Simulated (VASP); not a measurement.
All values below come from PBEsol GGA, VASP's PBE PAW potentials (set 64) (plane waves; VASP).

VASP input:

File POSCAR:
```
HgSe
1
    0.0000000000     3.0726252821     3.0726252821
    3.0726252821     0.0000000000     3.0726252821
    3.0726252821     3.0726252821     0.0000000000
Hg Se
1 1
Direct
  0.0000000000   0.0000000000   0.0000000000
  0.2500000000   0.2500000000   0.2500000000
```

### INCAR
```
ALGO = Normal
EDIFF = 1E-7
ENCUT = 520
GGA = PS
ICHARG = 11
ISMEAR = 0
LASPH = T
LCHARG = F
LMAXMIX = 6
LORBIT = 11
LREAL = F
LWAVE = F
NELM = 100
PREC = Accurate
SIGMA = 0.05
SYSTEM = HgSe
```

File KPOINTS:
```
k-points along high-symmetry lines
15
Line-mode
Reciprocal
  0.000000   0.000000   0.000000 ! GAMMA
 -0.500000  -0.500000   0.000000 ! X

 -0.500000  -0.500000   0.000000 ! X
 -0.375000  -0.375000   0.250000 ! U

 -0.375000  -0.000000   0.375000 ! K
  0.000000   0.000000   0.000000 ! GAMMA

  0.000000   0.000000   0.000000 ! GAMMA
  0.000000   0.000000   0.500000 ! L

  0.000000   0.000000   0.500000 ! L
 -0.500000  -0.250000   0.250000 ! W

 -0.500000  -0.250000   0.250000 ! W
 -0.500000  -0.500000   0.000000 ! X
```

POTCAR, in this order: Hg Se (PBE.64 set). Program: vasp_std. Read from the step before: CHGCAR.

Output

OUTCAR:
```
 ion  position               nearest neighbor table
   1  0.000  0.000  0.000-   2 2.66   2 2.66   2 2.66   2 2.66
   2  0.250  0.250  0.250-   1 2.66   1 2.66   1 2.66   1 2.66
  LATTYP: Found a face centered cubic cell.
 ALAT       =     6.1452505642
 Subroutine PRICEL returns:
 Original cell was already a primitive cell.
 Subroutine GETGRP returns: Found 24 space group operations
The static configuration has the point symmetry T_d .
The dynamic configuration has the point symmetry T_d .
 Subroutine INISYM returns: Found 24 space group operations
   k-points           NKPTS =     90   k-points in BZ     NKDIM =     90   number of bands    NBANDS=     13
   number of dos      NEDOS =    301   number of ions     NIONS =      2
   total plane-waves  NPLWV =  32768
   dimension x,y,z NGX =    32 NGY =   32 NGZ =   32
   dimension x,y,z NGXF=    64 NGYF=   64 NGZF=   64
   ions per type =               1   1
   PREC   = accura    normal or accurate (medium, high low for compatibility)
   ISTART =      0    job   : 0-new  1-cont  2-samecut
   ICHARG =     11    charge: 1-file 2-atom 10-const
   ISPIN  =      1    spin polarized calculation?
   LNONCOLLINEAR =      F non collinear calculations
   LSORBIT =      F    spin-orbit coupling
   INIWAV =      1    electr: 0-lowe 1-rand  2-diag
   ENCUT  =  520.0 eV  38.22 Ry    6.18 a.u.   8.08  8.08  8.08*2*pi/ulx,y,z
...
```

### OSZICAR
```
       N       E                     dE             d eps       ncg     rms          rms(c)
DAV:   1     0.112321305302E+03    0.11232E+03   -0.86601E+03  2348   0.122E+03
DAV:   2     0.532829761779E+00   -0.11179E+03   -0.10639E+03  2650   0.282E+02
DAV:   3    -0.397033448837E+01   -0.45032E+01   -0.44716E+01  2745   0.573E+01
DAV:   4    -0.399335355917E+01   -0.23019E-01   -0.23012E-01  2585   0.422E+00
DAV:   5    -0.399349321902E+01   -0.13966E-03   -0.13966E-03  2760   0.301E-01
DAV:   6    -0.399349463713E+01   -0.14181E-05   -0.14179E-05  2625   0.273E-02
DAV:   7    -0.399349465826E+01   -0.21139E-07   -0.21135E-07  2712   0.279E-03
   1 F= -.39934947E+01 E0= -.39918244E+01  d E =-.334051E-02
```

### OUTCAR
```
 val. band max:        1.3170404549   @ k =   0.0000   0.0000   0.0000

 cond. band min:       1.3958016082   @ k =   0.0000   0.0000   0.0357



 k-point     1 :       0.0000    0.0000    0.0000
  band No.  band energies     occupation
      1     -11.9597      2.00000
      2      -5.6734      2.00000
      3      -5.6734      2.00000
      4      -5.6734      2.00000
      5      -4.9734      2.00000
      6      -4.9734      2.00000
      7       0.2468      2.00000
      8       1.3170      1.47622
      9       1.3170      1.47622
     10       1.3170      1.47622
     11       6.7736      0.00000
     12       6.7736      0.00000
     13       6.7736      0.00000

 k-point     2 :      -0.0357   -0.0357    0.0000
  band No.  band energies     occupation
      1     -11.9526      2.00000
      2      -5.6737      2.00000
      3      -5.6688      2.00000
      4      -5.6688      2.00000
      5      -4.9755      2.00000
      6      -4.9722      2.00000
      7       0.1190      2.00000
      8       1.2814      1.90020
      9       1.2814      1.90020
     10       1.4525      0.00141
     11       6.6678      0.00000
     12       6.8175      0.00000
     13       6.8175      0.00000

 k-point     3 :      -0.0714   -0.0714    0.0000
  band No.  band energies     occupation
      1     -11.9315      2.00000
      2      -5.6740      2.00000
      3      -5.6548      2.00000
      4      -5.6548      2.00000
      5      -4.9814      2.00000
      6      -4.9684      2.00000
      7      -0.1607      2.00000
      8       1.1787      1.99999
      9       1.1787      1.99999
     10       1.7537      0.00000
     11       6.4044      0.00000
     12       6.9454      0.00000
     13       6.9454      0.00000

 k-point     4 :      -0.1071   -0.1071    0.0000
  band No.  band energies     occupation
      1     -11.8975      2.00000
      2      -5.6734      2.00000
      3      -5.6317      2.00000
      4      -5.6317      2.00000
...
```

The density is held fixed in this step, so its total energy and stress have no physical meaning. Unless said otherwise, spin-orbit coupling is left out, though it shifts the bands of the heavy elements here.

The compound is HgSe in the zinc blende structure. It was relaxed first.
